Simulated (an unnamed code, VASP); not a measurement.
# Si (linear Si chain) in two plane-wave programs

Wanted: the spread between two codes on one cell, functional and k mesh. The structure shown is the end of the unnamed-code relaxation below.

Program: the unnamed code. Level of theory: plane waves, with VASP 6.6.1 beside it; PBE, LDA and PBEsol. Results are calculated unless marked as measured.

### Step 1. Starting point

The cell holds 1 atom: 1 Si. Cell: a = 7.500 Å, b = 7.500 Å, c = 2.224 Å, α = 90.0°, β = 90.0°, γ = 90.0°. Vacuum lies along a and b. The structure's axis is c.

### Step 2. The unnamed code: relaxation, PBE

The unnamed code runs on its default PAW (the set named soft_2) files.

This run makes the geometry at which the two programs are then compared.

Contents of input.yaml:

```yaml
crystal:
  lattice:
    - [7.5, 0.0, 0.0]
    - [0.0, 7.5, 0.0]
    - [0.0, 0.0, 2.0646]
  atoms:
    - { symbol: Si, position: [0.5, 0.5, 0.0] }
kpoints:
  mp_grid: { grid: [1, 1, 39] }
scf:
  occupations: { method: fermi_dirac, width: 0.05 }
hamiltonian:
  xc: pbe
relax:
  cell: { fix: [a, b, alpha, beta, gamma] }
  max_steps: 60
```

The run is started by

```
dft run input.yaml --threads 4 --pin off --max-ram 8192MiB --backend cpu --events-out ev --progress --plain --runs-dir out
```

Numbers of over 12 decimals in the logs are rounded to 6 here.

The log of the run:

```text
Engine: dft, aarch64-unknown-linux-gnu
Pseudopotentials: kind: paw
Pseudopotential: Si, paw, valence charge 4, recommended cutoff 420 eV (normal), Si.paw
Functional definition: PBE
  parameter kappa = 0.804
  parameter beta = 0.066725
  exchange = pbe_x(kappa = kappa, mu = beta*pi^2/3)
  correlation = pbe_c(beta = beta)
Crystal: 1 atoms, lattice volume = 116.134 Å³
Basis set: ecut = 420 eV, 2279 PW (Γ), exchange–correlation on 108×108×30 points (8 copies of the dense FFT grid, shifted against one another)
Bands: 6, of which v1, the nominal top of the filled ones, is band 2 counted from 1 (1 counted from 0)
Symmetry: 16 space group operations
Space group: P4/mmm (ITA 123), of the structure as read, at distance tolerance 4.9e-5 Å
k-points: 20 of 39
Non-local potential: Si, projectors of the file, l = 0: 2, l = 1: 2, l = 2: 2
PAW form: soft (Blöchl's): semilocal exchange-correlation on the pseudo side does not see the compensation charge
PAW one-centre angular grid: Si, 110 points (default); XC on 64 Gauss nodes
Initial density: superposition of atomic densities (neutral atoms: chi_scale 0, normalization atom), corrected by the library's trained network
Initial wavefunctions: pseudopotential atomic-orbital guess
Functional: x = pbe(κ = 0.804, μ = 0.219515), c = pbe(β = 0.066725)
SCF iter   1: F=—  HF=-633.687940 eV  |F-HF|=—  |Δ(HF+E_count)|=         —  Δρ=2.95e-3  dr2=9.62e-3  ethr=1.77e-3  ⟨swp⟩=6.5  Hψ=1388  notcnv=0
preconditioner: auto → LDOS  [insulator: Δε(μ)=0.276 eV  Ē_g=9.384 eV  σ=0.050 eV  W_gap=0.59  n_scr=8 (ndim 8)  ℏωp=6.9 eV  f_vac=0.578  D(μ)=0.73/eV (n_scr^D=4)  ε∞_Penn≈1.5  β→1.0]
SCF iter   2: F=—  HF=-633.691249 eV  |F-HF|=—  |Δ(HF+E_count)|=   3.31e-3  Δρ=9.39e-4  dr2=1.11e-3  ethr=2.40e-4  ⟨swp⟩=3.1  Hψ=400  notcnv=0  defer=4
SCF iter   3: F=—  HF=-633.690979 eV  |F-HF|=—  |Δ(HF+E_count)|=   2.70e-4  Δρ=8.87e-5  dr2=6.40e-6  ethr=2.77e-5  ⟨swp⟩=2.6  Hψ=187  notcnv=0  defer=4
SCF iter   4: F=—  HF=-633.691000 eV  |F-HF|=—  |Δ(HF+E_count)|=   2.06e-5  Δρ=1.40e-5  dr2=1.78e-7  ethr=1.60e-7  ⟨swp⟩=2.0  Hψ=158  notcnv=0  defer=4
iter 5 did not close the SCF: its close was put off for the readings that it lacked (scf_convergence_deferred on its scf_iter line)
SCF iter   5: F=-633.691000 eV  HF=-633.691000 eV  |F-HF|=3.14e-9  |Δ(HF+E_count)|=   3.10e-7  Δρ=1.35e-6  dr2=2.45e-9  ethr=4.45e-9  ⟨swp⟩=2.5  Hψ=162  notcnv=0  defer=4
SCF iter   6: F=-633.691000 eV  HF=-633.691000 eV  |F-HF|=4.87e-11  |Δ(HF+E_count)|=   3.58e-9  Δρ=2.55e-7  dr2=1.14e-10  ethr=6.13e-11  ⟨swp⟩=1.8  Hψ=360  notcnv=0
SCF 1 converged in 6 iterations: F = -633.691000 eV  dr2 = 1.14e-10
  greatest PAW one-centre occupation: 0.643 electrons in one spin orbital (limit 2), on the Si atom at site 0 (counted from 0), in its partial waves of l = 0
relax step   1: F+E_penalty+E_count = -633.69099989 eV  Δ(F+E_penalty+E_count) = +0.000e0 eV  max|allowed force component| = 0.000e0 eV/Å  Δτ_max = 0.0000 Å  P = +1.099 GPa  Ω = 116.134 Å³  fix = [a, b, alpha, beta, gamma]  reactions: a +0.158, b +0.158 GPa  (6 SCF iters, dr2 threshold 1.00e-7 eV, accepted)
[...]
relax step   2: F+E_penalty+E_count = -633.72965030 eV  Δ(F+E_penalty+E_count) = -3.865e-2 eV  max|allowed force component| = 0.000e0 eV/Å  Δτ_max = 0.0000 Å  P = +0.860 GPa  Ω = 118.536 Å³  energy of the carried Pulay correction = -4.906e-5 eV  fix = [a, b, alpha, beta, gamma]  reactions: a +0.156, b +0.156 GPa  (5 SCF iters, dr2 threshold 1.00e-7 eV, accepted)
[...]
relax step   3: F+E_penalty+E_count = -633.77532899 eV  Δ(F+E_penalty+E_count) = -4.568e-2 eV  max|allowed force component| = 0.000e0 eV/Å  Δτ_max = 0.0000 Å  P = +0.150 GPa  Ω = 124.198 Å³  energy of the carried Pulay correction = -1.596e-4 eV  fix = [a, b, alpha, beta, gamma]  reactions: a +0.154, b +0.154 GPa  (5 SCF iters, dr2 threshold 1.00e-7 eV, accepted)
[...]
relax step   4: F+E_penalty+E_count = -633.77558723 eV  Δ(F+E_penalty+E_count) = -2.582e-4 eV  max|allowed force component| = 0.000e0 eV/Å  Δτ_max = 0.0000 Å  P = +0.130 GPa  Ω = 124.579 Å³  energy of the carried Pulay correction = -1.667e-4 eV  fix = [a, b, alpha, beta, gamma]  reactions: a +0.153, b +0.153 GPa  (3 SCF iters, dr2 threshold 5.10e-8 eV, accepted)
[...]
relax step   5: F+E_penalty+E_count = -633.77573763 eV  Δ(F+E_penalty+E_count) = -1.504e-4 eV  max|allowed force component| = 0.000e0 eV/Å  Δτ_max = 0.0000 Å  P = +0.104 GPa  Ω = 125.121 Å³  energy of the carried Pulay correction = -1.769e-4 eV  fix = [a, b, alpha, beta, gamma]  reactions: a +0.153, b +0.153 GPa  (4 SCF iters, dr2 threshold 1.76e-8 eV, accepted)
[...]
relax step   6: F+E_penalty+E_count = -633.77631691 eV  Δ(F+E_penalty+E_count) = -5.793e-4 eV  max|allowed force component| = 0.000e0 eV/Å  Δτ_max = 0.0000 Å  P = +0.111 GPa  Ω = 125.121 Å³  fix = [a, b, alpha, beta, gamma]  reactions: a +0.155, b +0.155 GPa  stress off target by 2.30e-2 GPa on what of the cell is left free  SCF on the basis re-selected at this cell (its energy is not comparable with the rows above)  (5 SCF iters)
basis re-selected at this cell: Δ(F+E_penalty+E_count) = -5.793e-4 eV, ΔP = +0.007 GPa vs the last step (what re-selecting the basis moved, of the pressure what is left beyond the Pulay correction that the steps carried, after the strain that the cell walked since its last selection, with what the two solves' SCF thresholds leave and, on support functions, any second-order correction that the steps lacked; it is no measure of the basis error at this ecutwfc). This SCF's stress stands 2.30e-2 GPa from its target on what of the cell is left free (relax.cell.stress_tol is 5.00e-2 GPa) and its largest allowed force component is 0.00e0 eV/Å (relax.f_tol is 1.00e-2 eV/Å): [rest of the remark cut]
SCF converged after 5 iterations
Free energy (F): -633.776317 eV
Harris-Foulkes:  -633.776317 eV  (|F-HF|=1.36e-12)
Internal energy: -633.768601 eV  (E = F + TS)
E sigma→0 (E₀):  -633.772459 eV
Entropy (-TS):   -0.007716 eV (-7.716 meV/atom)
Fermi energy:    -3.326374 eV
--- Per-component energies (eV) ---
  E_band       = -28.935907
  E_kinetic    = 36.992207
  E_local      = -173.381840  (includes V_loc(G=0)·N_el)
  E_nonlocal   = 26.483758
  E_hartree    = 63.329703
  E_xc         = -53.035401
  E_vxc        = -43.686243  (∫ρ·V_xc dr)
  E_paw        = -512.298587  (= ΣΔE_a)
  E_vpaw       = -2.003193  (= ΣTr[D̂ρ^β])
  E_aug_tail   = 0.000007  (compensation charges beyond the density's cutoff)
  E_ewald      = -21.858448
  E_smearing   = -0.007716  (= −TS)
  E_closure    = 0.000000  (closes the sum)
  Σ components = -633.776317   (vs F -633.776317, Δ=0.00e0)
--- Forces (eV/Å), atoms counted from 1 ---
  atom   1  Si     0.00000000     0.00000000     0.00000000
  max |Σ_I F_I| component: 6.90e-31 eV/Å
--- Stress (GPa, compression-positive) ---
        0.154961       0.000000       0.000000
        0.000000       0.154961       0.000000
        0.000000       0.000000       0.022984
  P = ⅓ Tr σ = 0.1110 GPa (1.110 kbar)
--- Relaxed structure (5 steps of the walk, 5 accepted, 1 SCFs on fresh bases) ---
  F+E_penalty+E_count = -633.77631691 eV   max|allowed force component| = 0.000e0 eV/Å   (the final SCF, on the basis selected at the relaxed cell)
  cell:  # Å, volume = 125.1208 Å³
    - [7.5, 0.0, 0.0]
    - [0.0, 7.5, 0.0]
    - [0.0, 0.0, 2.224370]
  atoms:
    - { symbol: Si, position: [0.5, 0.5, 0.0] }
```

It took 2.5 s on 4 threads of Arm Neoverse V1, shared host.

In the SCF lines HF is the Harris–Foulkes energy and dr2 the Hartree energy of the density residual, in eV; the loop may stop once dr2 is under the threshold and the program's other checks hold. Hψ counts applications of the Hamiltonian.

### Step 3. VASP: single point, PBE

The same cell, functional, mesh and smearing now go to VASP, with its own data sets.

Lines of VASP's logs that name or quote its potential files are left out.

Contents of INCAR:

```
SYSTEM = Si
PREC = Accurate
ENCUT = 500
EDIFF = 1E-06
NELM = 120
ISMEAR = -1
SIGMA = 0.05
LREAL = .FALSE.
ALGO = Normal
GGA = PE
NBANDS = 8
LORBIT = 11
LWAVE = .FALSE.
LCHARG = .FALSE.
ISIF = 2
LASPH = .TRUE.
GGA_COMPAT = .FALSE.
```

Contents of POSCAR:

```
Si
1.0
    7.5000000000      0.0000000000      0.0000000000
    0.0000000000      7.5000000000      0.0000000000
    0.0000000000      0.0000000000      2.2243696995
Si
1
Direct
    0.5000000000      0.5000000000      0.0000000000
```

Contents of KPOINTS:

```
Automatic mesh
0
Gamma
1 1 39
0 0 0
```

PAW data sets: Si (PBE family, release 64).

The run is started by

```
mpirun -np 1 vasp_std
```

The log of the run:

```text
[banner, memory and clock lines left out]
running    1 mpi-ranks, on    1 nodes
 distrk:  each k-point on    1 cores,    1 groups
 distr:  one band on    1 cores,    1 groups

 POSCAR found type information on POSCAR Si
 POSCAR found :  1 types and       1 ions
 LDA part: xc-table for (Slater+PW92), standard interpolation
 POSCAR, INCAR and KPOINTS ok, starting setup
 FFT: planning ... GRIDC
 FFT: planning ... GRID_SOFT
 FFT: planning ... GRID
 WAVECAR not read
 entering main loop
       N       E                     dE             d eps       ncg     rms          rms(c)
DAV:   1     0.974098937418E+01    0.97410E+01   -0.13202E+03   320   0.314E+02
DAV:   2    -0.309960902988E+01   -0.12841E+02   -0.98699E+01   416   0.372E+01
DAV:   3    -0.351809045165E+01   -0.41848E+00   -0.41108E+00   464   0.966E+00
DAV:   4    -0.352033473688E+01   -0.22443E-02   -0.22443E-02   464   0.900E-01
DAV:   5    -0.352034786514E+01   -0.13128E-04   -0.13129E-04   480   0.646E-02    0.255E+00
DAV:   6    -0.342962878195E+01    0.90719E-01   -0.80224E-02   400   0.965E-01    0.145E+00
DAV:   7    -0.338823071241E+01    0.41398E-01   -0.13436E-01   384   0.127E+00    0.180E-01
DAV:   8    -0.338817062294E+01    0.60089E-04   -0.54906E-03   344   0.396E-01    0.107E-01
DAV:   9    -0.338811493574E+01    0.55687E-04   -0.29550E-04   448   0.819E-02    0.985E-02
DAV:  10    -0.338844666168E+01   -0.33173E-03   -0.28208E-04   320   0.741E-02    0.387E-02
DAV:  11    -0.338858027111E+01   -0.13361E-03   -0.26911E-04   328   0.620E-02    0.440E-02
DAV:  12    -0.338866563212E+01   -0.85361E-04   -0.22906E-05   320   0.277E-02    0.546E-03
DAV:  13    -0.338870191057E+01   -0.36278E-04   -0.62678E-06   336   0.121E-02    0.147E-02
DAV:  14    -0.338870717313E+01   -0.52626E-05   -0.10713E-06   352   0.392E-03    0.127E-03
DAV:  15    -0.338871201585E+01   -0.48427E-05   -0.72694E-07   320   0.356E-03    0.222E-03
DAV:  16    -0.338871202904E+01   -0.13194E-07   -0.35368E-09   464   0.347E-04
   1 F= -.33887120E+01 E0= -.33848463E+01  d E =-.773151E-02
```

From OUTCAR (step 3):

```text
ion  position               nearest neighbor table
   1  0.500  0.500  0.000-

  LATTYP: Found a simple tetragonal cell.
 ALAT       =     7.5000000000
 C/A-ratio  =     0.2965826266

 Subroutine GETGRP returns: Found 16 space group operations
 (whereof 16 operations were pure point group operations)

The static configuration has the point symmetry D_4h.

 Found     20 irreducible k-points:

   k-points           NKPTS =     20   k-points in BZ     NKDIM =     20   number of bands    NBANDS=      8

   dimension x,y,z NGX =    56 NGY =   56 NGZ =   16
   dimension x,y,z NGXF=   112 NGYF=  112 NGZF=   32

   ENCUT  =  500.0 eV  36.75 Ry    6.06 a.u.  13.67 13.67  4.06*2*pi/ulx,y,z

   NELECT =       4.0000    total number of electrons

 k-points in reciprocal lattice and weights: Automatic mesh
   0.00000000  0.00000000  0.00000000       0.026
   0.00000000  0.00000000  0.02564103       0.051
   0.00000000  0.00000000  0.05128205       0.051
   0.00000000  0.00000000  0.07692308       0.051
   0.00000000  0.00000000  0.10256410       0.051
   0.00000000  0.00000000  0.12820513       0.051
   0.00000000  0.00000000  0.15384615       0.051
   0.00000000  0.00000000  0.17948718       0.051
   0.00000000  0.00000000  0.20512821       0.051
[...]
0.00000000  0.00000000  0.46153846       0.051
   0.00000000  0.00000000  0.48717949       0.051

 average (electrostatic) potential at core
       1 -92.7010

 E-fermi :  -3.3913

 k-point     1 :       0.0000    0.0000    0.0000
  band No.  band energies     occupation
      1     -12.6682      2.00000
      2      -4.6387      2.00000
      3      -4.6387      2.00000
      4       0.2037      0.00000
      5       1.6620      0.00000
      6       2.6762      0.00000
      7       3.5835      0.00000
      8       3.5835      0.00000

 k-point     2 :       0.0000    0.0000    0.0256
  band No.  band energies     occupation
      1     -12.6493      2.00000
      2      -4.6204      2.00000
      3      -4.6204      2.00000
      4       0.2224      0.00000
      5       1.6819      0.00000
      6       2.6959      0.00000
      7       3.6031      0.00000
      8       3.6031      0.00000

 k-point     3 :       0.0000    0.0000    0.0513
  band No.  band energies     occupation
      1     -12.5927      2.00000
      2      -4.5656      2.00000
      3      -4.5656      2.00000
      4       0.2783      0.00000
      5       1.7415      0.00000
      6       2.7550      0.00000
      7       3.6621      0.00000
      8       3.6621      0.00000

  Total        0.1190713      0.1190713     -0.0050231      0.0000000      0.0000000      0.0000000
  in kB        1.5247126      1.5247126     -0.0643214      0.0000000      0.0000000      0.0000000
  external PRESSURE =       0.9950346 kB  Pullay stress =       0.0000000 kB

  energy-cutoff  :      500.00
  volume of cell :      125.12
      direct lattice vectors                 reciprocal lattice vectors
     7.500000000  0.000000000  0.000000000     0.133333333  0.000000000  0.000000000
     0.000000000  7.500000000  0.000000000     0.000000000  0.133333333  0.000000000
     0.000000000  0.000000000  2.224369699     0.000000000  0.000000000  0.449565556

 POSITION                                       TOTAL-FORCE (eV/Angst)
 -----------------------------------------------------------------------------------
      3.75000      3.75000      0.00000         0.000000      0.000000      0.000000
 -----------------------------------------------------------------------------------
    total drift:                               -0.000000     -0.000000     -0.000000

  FREE ENERGIE OF THE ION-ELECTRON SYSTEM (eV)
  ---------------------------------------------------
  free  energy   TOTEN  =        -3.3887120290 eV

  energy  without entropy=       -3.3809805184  energy(sigma->0) =       -3.38484627

 total charge
# of ion       s       p       d       tot
------------------------------------------
    1        0.845   0.785   0.000   1.630

[... 3 further parts left out ...]
```

### Step 4. Side by side

Known differences besides the potentials themselves: the cutoff is 420 eV in the unnamed code and 500 eV in VASP; the unnamed code's pressure holds a Pulay correction, VASP's none. Total energies have different zeros and are not compared.

Compared:

```
      quantity  unnamed  VASP  difference
pressure (GPa)    0.11  0.10       +0.01
```

### Step 5. The unnamed code: relaxation, LDA

This run makes the geometry at which the two programs are then compared. The cell compared in this pair holds 121.91 Å³, against 125.12 Å³ for the pair before.

The structure compared here is the end of the unnamed-code relaxation.

input.yaml, the sections that differ from step 2:

```yaml
crystal:
  lattice:
    - [7.5, 0.0, 0.0]
    - [0.0, 7.5, 0.0]
    - [0.0, 0.0, 2.0646]
  atoms:
    - { symbol: Si, position: [0.5, 0.5, 0.0], spin: 0.3 }
magnetization:
  spin_polarized: true
hamiltonian:
  xc: lda
# kpoints, scf, relax: as in step 2
```

The run is started by

```
dft run input.yaml --threads 4 --pin off --max-ram 8192MiB --backend cpu --events-out ev --progress --plain --runs-dir out
```

The log of the run:

```text
[...]
Crystal: 1 atoms, lattice volume = 116.134 Å³
Basis set: ecut = 420 eV, 2279 PW (Γ)
Bands: 7, of which v1, the nominal top of the filled ones, is band 2 counted from 1 (1 counted from 0)
Symmetry: 16 space group operations
[...]
k-points: 20 of 39
[...]
Starting moments: Σ|m| = 0.3 μB on 1 of 1 site
[...]
0.155892       0.000000       0.000000
        0.000000       0.155892       0.000000
        0.000000       0.000000      -0.023545
  P = ⅓ Tr σ = 0.0961 GPa (0.961 kbar)
--- Relaxed structure (4 steps of the walk, 4 accepted, 1 SCFs on fresh bases) ---
[...]
cell:  # Å, volume = 121.9107 Å³
    - [7.5, 0.0, 0.0]
    - [0.0, 7.5, 0.0]
    - [0.0, 0.0, 2.167301]
  atoms:
    - { symbol: Si, position: [0.5, 0.5, 0.0] }
[key lines of the parts left out:]
SCF converged after 6 iterations
Magnetization: 0.0000 μB (2.0000 up, 2.0000 down)
Free energy (F): -606.371722 eV
Fermi energy:    -3.351784 eV
```

Wall time 3.8 s (4 threads of Arm Neoverse V1, shared host).

### Step 6. VASP: single point, LDA

The same cell, functional (in two slightly different forms), mesh and smearing now go to VASP, with its own data sets.

Edit INCAR of step 3 so:

```diff
@@ -4,3 +4,3 @@
 EDIFF = 1E-06
-NELM = 120
+NELM = 200
 ISMEAR = -1
@@ -9,4 +9,6 @@
 ALGO = Normal
-GGA = PE
+GGA = CA
 NBANDS = 8
+ISPIN = 2
+MAGMOM = 0
 LORBIT = 11
```

Edit POSCAR of step 3 so:

```diff
@@ -4,3 +4,3 @@
     0.0000000000      7.5000000000      0.0000000000
-    0.0000000000      0.0000000000      2.2243696995
+    0.0000000000      0.0000000000      2.1673010306
 Si
```

KPOINTS is that of step 3.

The projector-augmented-wave data sets are Si (LDA family, release 64).

The run is started by

```
mpirun -np 1 vasp_std
```

The log of the run:

```text
[banner, memory and clock lines left out]
running    1 mpi-ranks, on    1 nodes
[...]
LDA part: xc-table for (Slater(with rela. corr.)+CA(PZ))
 , standard interpolation
 POSCAR, INCAR and KPOINTS ok, starting setup
[...]
entering main loop
       N       E                     dE             d eps       ncg     rms          rms(c)
DAV:   1     0.101031207813E+02    0.10103E+02   -0.13575E+03   640   0.309E+02
DAV:   2    -0.339473700402E+01   -0.13498E+02   -0.10842E+02   848   0.393E+01
DAV:   3    -0.384590617251E+01   -0.45117E+00   -0.44909E+00   928   0.103E+01
DAV:   4    -0.384887381188E+01   -0.29676E-02   -0.29673E-02  1056   0.987E-01
[...]
DAV:  15    -0.367936256813E+01   -0.13903E-04   -0.67258E-07   664   0.340E-03    0.256E-03
DAV:  16    -0.367936846049E+01   -0.58924E-05   -0.65176E-07   656   0.274E-03    0.104E-03
DAV:  17    -0.367936846673E+01   -0.62333E-08   -0.31974E-09   904   0.253E-04
   1 F= -.36793685E+01 E0= -.36758769E+01  d E =-.698307E-02  mag=    -0.0000
```

(Continued in part 2 of 2.)

[Lines on the potential files, build, host, timing and source positions are cut from VASP's logs without a mark.]

[Logs are printed without paths, hosts, clocks, repeated set-up lines and the standing remarks that a program may print on its own settings, such as how far it seeks lower states.]

[Hosts, paths, dates, database ids (printed as entryN), source tags and the programs' standing remarks are cut or masked in the printed files.]

[VASP runs that did not converge can be left out without a line of their own.]
